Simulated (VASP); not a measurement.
Here is the system:

```
AgCl
1.0
    0.00000     2.77054     2.79853
    2.79853     0.00000     2.79853
    2.79853     2.77054     0.00000
Ag Cl
1 1
Cartesian
  0.00000   0.00000   0.00000
  2.79853   2.77054   2.79853
```

Level of theory: PBE GGA, VASP's PBE PAW potentials (set 64) (plane waves; VASP). Settings: 480 eV cut-off, 8×8×8 Γ-centred mesh, Gaussian smearing of 0.050 eV, potentials Ag Cl.

Task: Estimate the energy per atom (σ→0).

Result: 
```json
{
 "energy per atom (σ→0)": "-2.700 eV/atom"
}
```

The compound is AgCl in the rock salt structure. This cell was strained or had an atom moved on purpose.
